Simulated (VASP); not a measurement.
# TiMoAs2 (P-3m1) in VASP: relaxation of cell and atoms with PBE

Aim: the relaxation of cell and atoms of TiMoAs2 with PBE.

Program: VASP 6.6.1. These are calculated values, not measurements. Logs are shortened: lines on timing, memory, paths and dates and some standing lists are left out, and cuts for length are marked.

## Step 1: The cell of the first run

Symmetry: P-3m1, No. 164, trigonal system. Conventional cell: a = 3.358 Å, b = 3.358 Å, c = 6.812 Å, α = 90.00°, β = 90.00°, γ = 120.00°. Within 3.4 Å of Ti (site symmetry -3m) lie 6 As at 2.59 Å and 6 Ti at 3.36 Å. Within 3.4 Å of Mo (site symmetry -3m) lie 6 As at 2.57 Å and 6 Mo at 3.36 Å. As (site symmetry 3m) has 3 Mo at 2.57 Å and 3 Ti at 2.59 Å and 6 As at 3.36 Å within 3.4 Å.

## Step 2: Relaxation of cell and atoms, PBE

Contents of INCAR:

```
SYSTEM = TiMoAs2
ALGO = Normal
EDIFF = 1E-6
EDIFFG = -0.01
ENCUT = 600
GGA = PE
IBRION = 2
ISIF = 3
ISMEAR = 0
LASPH = .TRUE.
LCHARG = .FALSE.
LREAL = .FALSE.
LWAVE = .FALSE.
NELM = 100
NSW = 100
PREC = Accurate
SIGMA = 0.1
```

Contents of KPOINTS:

```
k-points
0
G
  15 15 8
  0 0 0
```

Contents of POSCAR:

```
TiMoAs2
1.0
    3.3581701902      0.0000000000      0.0000000000
   -1.6790850951      2.9082606949      0.0000000000
    0.0000000000      0.0000000000      6.8118338233
Ti Mo As
1 1 2
Direct
    0.0000000000      0.0000000000      0.5000000000
    0.0000000000      0.0000000000      0.0000000000
    0.3333333333      0.6666666667      0.7513146377
    0.6666666667      0.3333333333      0.2486853623
```

Potentials or basis: VASP PAW PBE potentials, release 64 (Ti_sv, Mo_sv, As).

Command:

```console
cat potpaw_PBE.64/Ti_sv/POTCAR potpaw_PBE.64/Mo_sv/POTCAR potpaw_PBE.64/As/POTCAR > POTCAR
mpirun -np 1 vasp_std > vasp.out
```

OUTCAR:

```text
SYSTEM = TiMoAs2
   EDIFF = 1E-6
   EDIFFG = -0.01
   ENCUT = 600
   GGA = PE
   IBRION = 2
   ISIF = 3
   ISMEAR = 0
   LASPH = .TRUE.
   LREAL = .FALSE.
   NELM = 100
   NSW = 100
   PREC = Accurate

 ion  position               nearest neighbor table
   1  0.000  0.000  0.500-   3 2.59   4 2.59   3 2.59   4 2.59   4 2.59   3 2.59
   2  0.000  0.000  0.000-   3 2.57   4 2.57   3 2.57   4 2.57   4 2.57   3 2.57
   3  0.333  0.667  0.751-   2 2.57   2 2.57   2 2.57   1 2.59   1 2.59   1 2.59
   4  0.667  0.333  0.249-   2 2.57   2 2.57   2 2.57   1 2.59   1 2.59   1 2.59

  LATTYP: Found a hexagonal cell.
 ALAT       =     3.3581701902
 C/A-ratio  =     2.0284361535

  Lattice vectors:

 A1 = (   3.3581701902,   0.0000000000,   0.0000000000)
 A2 = (  -1.6790850951,   2.9082606949,   0.0000000000)
 A3 = (   0.0000000000,   0.0000000000,   6.8118338233)

Analysis of symmetry for initial positions (statically):
=====================================================================
 Subroutine PRICEL returns:
 Original cell was already a primitive cell.

 Routine SETGRP: Setting up the symmetry group for a
 hexagonal supercell.

 Subroutine GETGRP returns: Found 12 space group operations
 (whereof 12 operations were pure point group operations)
 out of a pool of 24 trial point group operations.

The static configuration has the point symmetry D_3d.

Analysis of symmetry for dynamics (positions and initial velocities):
=====================================================================
 Subroutine PRICEL returns:
 Original cell was already a primitive cell.

 Routine SETGRP: Setting up the symmetry group for a
 hexagonal supercell.

 Subroutine GETGRP returns: Found 12 space group operations
 (whereof 12 operations were pure point group operations)
 out of a pool of 24 trial point group operations.

The dynamic configuration has the point symmetry D_3d.

 Subroutine INISYM returns: Found 12 space group operations
 (whereof 12 operations are pure point group operations),
 and found     1 'primitive' translations

----------------------------------------------------------------------------------------

                                     Primitive cell

  volume of cell :      66.5273

[... 106 lines left out ...]
   EFERMI =   0.00;   METHOD = LEGACY
   ISMEAR =     0;   SIGMA  =   0.10  broadening in eV -4-tet -1-fermi 0-gaus
   EFERMI_NEDOS =   21; number of points for ismear=-14 and -15
   IALGO  =     38    algorithm
   IMIX   =      4    mixing-type and parameters
     AMIX     =   0.40;   BMIX     =  1.00
     AMIX_MAG =   1.60;   BMIX_MAG =  1.00
  volume/ion in A,a.u.               =      16.63       112.24
  Fermi-wavevector in a.u.,A,eV,Ry     =   1.334061  2.521009 24.214538  1.779718
  Thomas-Fermi vector in A             =   2.462871
   LORBIT       =      0    0 simple, 1 ext, 2 COOP (PROOUT), +10 PAW based schemes
   GGA     = PE    functional components
   LHFCALC =     F    Hartree Fock is set to
   AEXX    =    0.0000 exact exchange contribution
   IVDW    =     0    specifies the selected vdW correction
   LEPSILON=     F    determine dielectric tensor
   LRPA    =     F    only Hartree local field effects (RPA)
 conjugate gradient relaxation of ions
 non-spin polarized calculation
 Gauss-broadening in eV      SIGMA  =   0.10
  energy-cutoff  :      600.00
  volume of cell :       66.53
 maximum number of plane-waves:      2248
 NGX is ok and might be reduce to    28
   NGX = 13   NGY = 13   NGZ = 27

--------------------------------------- Ionic step        1  -------------------------------------------

 number of electron      36.0000000 magnetization

 Free energy of the ion-electron system (eV)
  ---------------------------------------------------
  ext. energy  EPLUGINS =         0.00000000
  ---------------------------------------------------
  free energy    TOTEN  =       -30.27634002 eV

  energy without entropy =      -30.26661841  energy(sigma->0) =      -30.27147922

------------------------ aborting loop because EDIFF is reached ----------------------------------------

  FORCE on cell =-STRESS in cart. coord.  units (eV):
  Direction    XX          YY          ZZ          XY          YZ          ZX
  --------------------------------------------------------------------------------------
  -------------------------------------------------------------------------------------
  Total       -0.1096667     -0.1096667      0.4490751      0.0000000      0.0000000      0.0000000
  in kB       -2.6411023     -2.6411023     10.8150744      0.0000000      0.0000000      0.0000000
  external PRESSURE =       1.8442900 kB  Pullay stress =       0.0000000 kB
[... 95 lines left out ...]
  FREE ENERGIE OF THE ION-ELECTRON SYSTEM (eV)
  ---------------------------------------------------
  free  energy   TOTEN  =       -30.2779127457 eV

  energy  without entropy=      -30.2682609277  energy(sigma->0) =      -30.27308684

[... ionic steps 4 to 7 ...]

--------------------------------------- Ionic step        8  -------------------------------------------

 number of electron      36.0000002 magnetization

------------------------ aborting loop because EDIFF is reached ----------------------------------------
[... 71 lines left out ...]
--------------------------------------- Ionic step       10  -------------------------------------------

 number of electron      36.0000003 magnetization

 Free energy of the ion-electron system (eV)
  ---------------------------------------------------
  ext. energy  EPLUGINS =         0.00000000
  ---------------------------------------------------
  free energy    TOTEN  =       -30.27868155 eV

  energy without entropy =      -30.26916388  energy(sigma->0) =      -30.27392272

 E-fermi :   8.9029     XC(G=0): -11.7819

 val. band max:        8.9000892833   @ k =   0.4000   0.1333   0.0000
 cond. band min:       8.9036566349   @ k =   0.2000   0.2000   0.2500
 fundamental gap:      0.0035673516
 Fermi energy:         8.9028630744

 k-point     1 :       0.0000    0.0000    0.0000
  band No.  band energies     occupation
      1     -52.2445      2.00000
      2     -47.9991      2.00000
      3     -26.4203      2.00000
      4     -26.2386      2.00000
      5     -26.2386      2.00000
      6     -24.3308      2.00000
[... 589 lines left out ...]
     21      10.4504      0.00000
     22      11.1218      0.00000

 [... further k-points ...]
[... 5 lines left out ...]
  --------------------------------------------------------------------------------------
  -------------------------------------------------------------------------------------
  Total       -0.0104412     -0.0104412      0.0322013      0.0000000      0.0000000      0.0000000
  in kB       -0.2518202     -0.2518202      0.7766294      0.0000000      0.0000000      0.0000000
  external PRESSURE =       0.0909963 kB  Pullay stress =       0.0000000 kB
[... 19 lines left out ...]
  FREE ENERGIE OF THE ION-ELECTRON SYSTEM (eV)
  ---------------------------------------------------
  free  energy   TOTEN  =       -30.2786815531 eV

  energy  without entropy=      -30.2691638782  energy(sigma->0) =      -30.27392272

 reached required accuracy - stopping structural energy minimisation
```

CONTCAR:

```text
TiMoAs2
   1.00000000000000
     3.3437785208987041    0.0000000000000000    0.0000000000000000
    -1.6718892604493520    2.8957971436827883    0.0000000000000000
     0.0000000000000000    0.0000000000000000    6.8606373189571057
  Ti              Mo              As
     1     1     2
Direct
     0.0000000000000000    0.0000000000000000    0.5000000000000000
     0.0000000000000000    0.0000000000000000    1.0000000000000000
     0.3333333332999970    0.6666666667000030    0.7509792602098693
     0.6666666667000030    0.3333333332999970    0.2490207397901308

  0.00000000E+00  0.00000000E+00  0.00000000E+00
  0.00000000E+00  0.00000000E+00  0.00000000E+00
  0.00000000E+00  0.00000000E+00  0.00000000E+00
  0.00000000E+00  0.00000000E+00  0.00000000E+00
```

It took 23 min on 1 thread of Intel Xeon Platinum 8259CL at 2.50GHz (Skylake/Cascade Lake), shared host; peak memory 0.52 GiB.

Results:

| Quantity | Value |
| --- | --- |
| Free energy | -30.2787 eV |
| Relaxed volume | 16.61 Å³/atom |
| Relaxed cell | a = 3.344 Å, b = 3.344 Å, c = 6.861 Å, α = 90.00°, β = 90.00°, γ = 120.00° |
| Space group after relaxing (to 0.05 Å) | P-3m1 (No. 164) |
| Energy gained by relaxing | 0.6 meV/atom |
| Ionic steps | 10 |
| Pressure after relaxing | 0.0 GPa |
| Largest force after relaxing | 0.006 eV/Å |
| Band gap on the k mesh | zero (band 18 reaches 9.09 eV, above the bottom of band 19 at 8.51 eV) |

Forces on the atoms (eV/Å):
```
Ti   0.000  0.000  0.000
Mo   0.000  0.000  0.000
As   0.000  0.000  0.006
As   0.000  0.000 -0.006
```

Stress tensor (GPa, compression positive):
```
-0.03  0.00  0.00
 0.00 -0.03  0.00
 0.00  0.00  0.08
```

Step by step:
```csv
step,energy change (eV),largest force (eV/Å),pressure (GPa),volume (Å³)
1,0.0000,0.0568,0.18,66.53
2,-0.0016,0.0165,-0.48,66.71
3,-0.0016,0.0199,-0.53,66.72
4,-0.0023,0.0290,0.15,66.34
5,-0.0023,0.0276,0.04,66.41
6,-0.0023,0.0249,0.02,66.43
7,-0.0023,0.0255,0.01,66.43
8,-0.0021,0.0237,-0.27,66.58
9,-0.0023,0.0266,-0.03,66.44
10,-0.0023,0.0064,0.01,66.43
```

Final structure:
```xyz
4
Lattice="3.3438 0.0000 0.0000 -1.6719 2.8958 0.0000 0.0000 0.0000 6.8606" Properties=species:S:1:pos:R:3 pbc="T T T"
Ti    0.0000    0.0000    3.4303
Mo    0.0000    0.0000    6.8606
As    0.0000    1.9305    5.1522
As    1.6719    0.9653    1.7084
```

Levels at points of the mesh, in eV from the Fermi level:
| k point | band 15 | band 16 | band 17 | band 18 | band 19 | band 20 | band 21 | band 22 |
| --- | --- | --- | --- | --- | --- | --- | --- | --- |
| (0.00, 0.00, 0.00) | -0.99 | -0.61 | -0.61 | 0.05 | 0.05 | 1.27 | 1.27 | 1.44 |
| (0.00, 0.00, 0.50) | -0.83 | -0.83 | -0.40 | -0.40 | -0.31 | 0.65 | 0.96 | 0.96 |
